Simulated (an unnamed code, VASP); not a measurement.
# Si27C26O (O_C): VASP beside the unnamed code, part 2 of 2

Wanted: the spread between two codes on one cell, functional and k mesh. The cell is taken from a series of runs on this material, whose earlier steps may have relaxed, scaled, displaced or heated it; both programs get it as it stands.

VASP 6.6.1 and the unnamed code.

So far. Step 3 (VASP: single point, r2SCAN, pair 1): The run ends at a pressure of -0.73 GPa, with forces up to 0.039 eV/Å.

## (5) VASP: single point, r2SCAN, pair 2

Level of this step: r2SCAN; plane waves and PAW (Si, C, O) (VASP).

A single point takes one fixed geometry, so differences don't come from the geometry; what else differs is listed under the comparison.

File INCAR:

```
SYSTEM = Si27C26O
PREC = Accurate
ENCUT = 580
EDIFF = 1E-06
NELM = 120
ISMEAR = 0
SIGMA = 0.01
LREAL = Auto
ALGO = Normal
METAGGA = R2SCAN
LASPH = .TRUE.
NBANDS = 152
LORBIT = 11
LWAVE = .FALSE.
LCHARG = .FALSE.
ISIF = 2
ISYM = 0
GGA_COMPAT = .FALSE.
EFERMI = MIDGAP
LMIXTAU = .TRUE.
KPAR = 4
```

File POSCAR:

```
Si27C26O
1.0
    0.0000000000      6.5348887282      6.5348887282
    6.5348887282      0.0000000000      6.5348887282
    6.5348887282      6.5348887282      0.0000000000
Si C O
27 26 1
Direct
    0.0004522017      0.9996315343      0.9993749812
    0.0014935159      0.0006723092      0.3320949495
    0.0003984638      0.9995984927      0.6668872644
    0.0014811872      0.3323507629      0.0004172307
    0.0015026402      0.3323258402      0.3320822822
    0.9999234380      0.3321230458      0.6671252505
    0.0004014188      0.6671472615      0.9993574508
    0.9998974954      0.6673743015      0.3318889527
    0.9998674640      0.6673508961      0.6671158400
    0.3331372264      0.0006813229      0.0004139319
    0.3331105940      0.0007217406      0.3320693984
    0.3329209987      0.9991111051      0.6671608110
    0.3331051834      0.3323395447      0.0004504573
    0.3288727979      0.3280792375      0.3278738166
    0.3284410791      0.3276457141      0.6824510792
    0.3329398363      0.6674012521      0.9988702174
    0.3283748840      0.6828281654      0.3273699773
    0.3329891967      0.6673572029      0.6671044859
    0.6679278317      0.9996000994      0.9993399306
    0.6681691263      0.9991021944      0.3319071484
    0.6681253114      0.9990929901      0.6671368222
    0.6681948634      0.3321161572      0.9988728007
    0.6837582373      0.3275708918      0.3273311089
    0.6681604122      0.3321589970      0.6670813061
    0.6681139456      0.6673731166      0.9988534313
    0.6681417713      0.6673346489      0.3319261627
    0.6672761003      0.6665052753      0.6662640893
    0.0838681753      0.0830515427      0.0828042703
    0.0838576794      0.0830593765      0.4167486271
    0.0839701747      0.0831616938      0.7496301897
    0.0838504558      0.4169960241      0.0828131437
    0.0845414556      0.4171502995      0.4169102588
    0.0843230272      0.4172062318      0.7478960583
    0.0839579580      0.7498919683      0.0829212182
    0.0842865598      0.7481756559      0.4169496890
    0.0839680252      0.7498591946      0.7495968790
    0.4177937742      0.0830425707      0.0828077969
    0.4179303788      0.0837397469      0.4169279562
    0.4179945501      0.0835268774      0.7478989643
    0.4179312715      0.4171633506      0.0835195698
    0.4180065039      0.4172101554      0.7478343578
    0.4179879132      0.7481658095      0.0832722878
    0.4180120969      0.7480786811      0.4169730350
    0.4174167528      0.7498327914      0.7495980979
    0.7506802472      0.0831590982      0.0829310966
    0.7489596164      0.0835114043      0.4169672332
    0.7506475432      0.0831776861      0.7495855259
    0.7489656347      0.4172126398      0.0832749631
    0.7489095905      0.4172051953      0.4169663757
    0.7506203206      0.4166191251      0.7495818515
    0.7506443536      0.7498432455      0.0829321721
    0.7506033165      0.7498284458      0.4163783234
    0.7505419410      0.7497963544      0.7495532416
    0.4168085661      0.4162686416      0.4161977150
```

File KPOINTS:

```
Points of the shifted mesh
8
Reciprocal
 0.2500000000  0.2500000000  0.2500000000 1
 0.2500000000  0.2500000000  0.7500000000 1
 0.2500000000  0.7500000000  0.2500000000 1
 0.2500000000  0.7500000000  0.7500000000 1
 0.7500000000  0.2500000000  0.2500000000 1
 0.7500000000  0.2500000000  0.7500000000 1
 0.7500000000  0.7500000000  0.2500000000 1
 0.7500000000  0.7500000000  0.7500000000 1
```

Potentials, in the order of the species: Si, C and O (PBE family, release 64).

Started as:

```bash
> mpirun -np 8 vasp_std
```

Numbers of over 12 decimals in the logs are rounded to 6 here.

What it wrote:

```text
[banner, memory and clock lines left out]
running    8 mpi-ranks, on    1 nodes
[...]
[... a notice as in an earlier step ...]

 [... a notice as in an earlier step ...]

 LDA part: xc-table for (None), standard interpolation
 POSCAR, INCAR and KPOINTS ok, starting setup
[...]
entering main loop
       N       E                     dE             d eps       ncg     rms          rms(c)
DAV:   1     0.597872060867E+03    0.59787E+03   -0.11001E+05  2432   0.146E+03
DAV:   2    -0.522398630695E+03   -0.11203E+04   -0.10620E+04  2992   0.250E+02
DAV:   3    -0.599468326188E+03   -0.77070E+02   -0.76293E+02  2992   0.609E+01
DAV:   4    -0.601030490169E+03   -0.15622E+01   -0.15564E+01  3000   0.949E+00
[...]
DAV:  22    -0.518284193563E+03   -0.18076E-05   -0.22174E-05  2856   0.140E-02    0.865E-03
DAV:  23    -0.518284198594E+03   -0.50305E-05   -0.13227E-05  2832   0.885E-03    0.123E-02
DAV:  24    -0.518284198297E+03    0.29672E-06   -0.42991E-07  1424   0.202E-03
   1 F= -.51828420E+03 E0= -.51828420E+03  d E =0.000000E+00
```

From OUTCAR (step 5):

```text
  Total       -2.6373634     -2.6281939     -2.6302056     -1.2720737     -1.2363849     -1.2500833
  in kB       -7.5706989     -7.5443774     -7.5501519     -3.6515586     -3.5491119     -3.5884340
  external PRESSURE =      -7.5550760 kB  Pullay stress =       0.0000000 kB

 POSITION                                       TOTAL-FORCE (eV/Angst)
 -----------------------------------------------------------------------------------
     13.06329      6.53376      6.53544         0.036326      0.034900      0.035150
      2.17460      2.17996      0.01415        -0.003795     -0.004499     -0.057336
     10.89030      4.36064      6.53487        -0.043535     -0.041769      0.024772
      2.17460      0.01241      2.18155        -0.005312     -0.055401     -0.002013
      4.34183      2.17994      2.18153         0.039884     -0.007505     -0.007001
      6.52998     10.89398      8.70478         0.067793     -0.046412      0.141639
     10.89042      6.53331      4.36236        -0.045480      0.022686     -0.044121
      6.53007      8.70308     10.89544         0.066045      0.142609     -0.044500
      8.72059     10.89355     10.89509        -0.154652     -0.057808     -0.056045
      0.00716      2.17972      2.18147        -0.054336     -0.002159     -0.001116
      2.17475      4.34688      2.18156        -0.009310      0.045242     -0.009743
     10.88890      6.53542      8.70468        -0.048380      0.060389      0.144032
      2.17475      2.17975      4.34861        -0.008467     -0.004498      0.041234
      4.28658      4.29177      4.29311        -0.020112     -0.021862     -0.018820
[...]
-----------------------------------------------------------------------------------
    total drift:                                0.013364      0.003241      0.008256

  FREE ENERGIE OF THE ION-ELECTRON SYSTEM (eV)
  ---------------------------------------------------
  free  energy   TOTEN  =      -518.2841982969 eV

  energy  without entropy=     -518.2841982969  energy(sigma->0) =     -518.28419830

[... 1 part as in an earlier step ...]
```

The run ends at a pressure of -0.76 GPa, with forces up to 0.19 eV/Å.

## (6) the unnamed code: single point, r2SCAN, pair 2

The same cell, functional and mesh now go to the unnamed code.

The cell is taken from a series of runs on this material, whose earlier steps may have relaxed, scaled, displaced or heated it; both programs get it as it stands.

File input.yaml:

```yaml
crystal:
  checkpoint: "../qp1_M1.relax.run"
  host: checkpoint
basis:
  ecutwfc: 500
  xc_grid: 2
hamiltonian:
  xc: r2scan
  pseudopotentials: { kind: paw, paw: { folder: soft_1 } }
kpoints:
  mp_grid: { grid: [2, 2, 2], shift: [0.5, 0.5, 0.5] }
scf:
  occupations: { method: fixed }
  max_iter: 60
output:
  forces: true
  eigenvalues: true
  charged_corrections: { defect_position: [0.416667, 0.416667, 0.416667] }
checkpoint:
  read: "../qp1_M1.relax.run"
  write: "../qp1_M1.point_neutral.run"
  compress: false
  write_wavefunctions: false
  write_every: 100000
```

Started as:

```bash
> dft run input.yaml --threads 4 --pin off --max-ram 7536MiB --backend cpu --events-out ev --progress --plain --runs-dir out
```

What it wrote:

```text
Warning: checkpoint.read: spin treatment differs: saved collinear, current unpolarized; the saved charge density seeds this run and the saved magnetisation is not carried: this deck is unpolarised; the saved density holds an absolute magnetisation of 1.1e0 μB; saved orbitals and DFT+U occupations are not carried; the saved kinetic-energy density and PAW projector densities are carried summed over spin
[...]
max |Σ_I F_I| component: 3.03e-3 eV/Å
--- Band table (eV) ---
  k-point 0: bands = [... 105 lower, 8.6445, 9.1635, 9.1636, 11.3907, 12.2020, 12.2033, 12.6311, 12.9468, ... 13 higher]
  k-point 1: bands = [... 105 lower, 8.6132, 8.8210, 9.0355, 11.3363, 12.3590, 12.7465, 12.9625, 13.3901, ... 13 higher]
  k-point 2: bands = [... 105 lower, 8.6131, 8.8210, 9.0354, 11.3363, 12.3592, 12.7470, 12.9623, 13.3901, ... 13 higher]
  k-point 3: bands = [... 105 lower, 8.6131, 8.8209, 9.0353, 11.3363, 12.3599, 12.7474, 12.9616, 13.3902, ... 13 higher]
[key lines of the parts left out:]
SCF converged after 7 iterations
Free energy (F): -24380.615579 eV
Fermi energy:    11.390716 eV
```

Run time: 27 s. Hardware: 4 threads of Arm Neoverse V2, shared host; peak memory 2.4 GiB.

## (7) Comparison

Compared:

```
              quantity  unnamed  VASP  difference
gap on the k mesh (eV)   0.811  0.818      -0.007
```

Forces on 10 of the 54 atoms, those with the largest forces and the largest differences (eV/Å; atoms numbered as in POSCAR):

```
atom         unnamed x, y, z            VASP x, y, z
 Si9  -0.154, -0.055, -0.053  -0.155, -0.058, -0.056
Si14   -0.002, -0.004, 0.000  -0.020, -0.022, -0.019
Si15   0.001, -0.004, -0.043    0.019, 0.015, -0.058
Si18    -0.175, 0.050, 0.048    -0.178, 0.051, 0.050
Si21  -0.060, -0.157, -0.052  -0.061, -0.160, -0.055
Si22    0.146, -0.049, 0.059    0.147, -0.049, 0.062
Si23  -0.045, -0.005, -0.008    -0.061, 0.014, 0.011
Si24    0.060, -0.173, 0.052    0.060, -0.177, 0.054
Si25  -0.058, -0.051, -0.154  -0.058, -0.053, -0.156
Si26    0.056, 0.053, -0.172    0.057, 0.053, -0.175
```

The forces differ by 5.4 meV/Å r.m.s., which is 9.2 % of the r.m.s. force of 0.059 eV/Å (both taken over all components). A gap on the mesh is an upper bound, since the band edges may lie between its points.

## (8) Results

* difference in gap on the k mesh (single point, r2SCAN, pair 1): -0.0071 eV
* r.m.s. force difference (single point, r2SCAN, pair 2): 5.4 meV/Å

The r.m.s. force difference is 5.4 meV/Å (single point, r2SCAN, pair 2), within the 12 meV/Å picked in this series as the mark of a large difference. How closely two codes agree says nothing of how well the functional describes the real material.

[Lines on the potential files, build, host, timing and source positions are cut from VASP's logs without a mark.]

[Logs are printed without paths, hosts, clocks, repeated set-up lines and the standing remarks that a program may print on its own settings, such as how far it seeks lower states.]

[Hosts, paths, dates, database ids (printed as entryN), source tags and the programs' standing remarks are cut or masked in the printed files.]

[VASP runs that did not converge can be left out without a line of their own.]
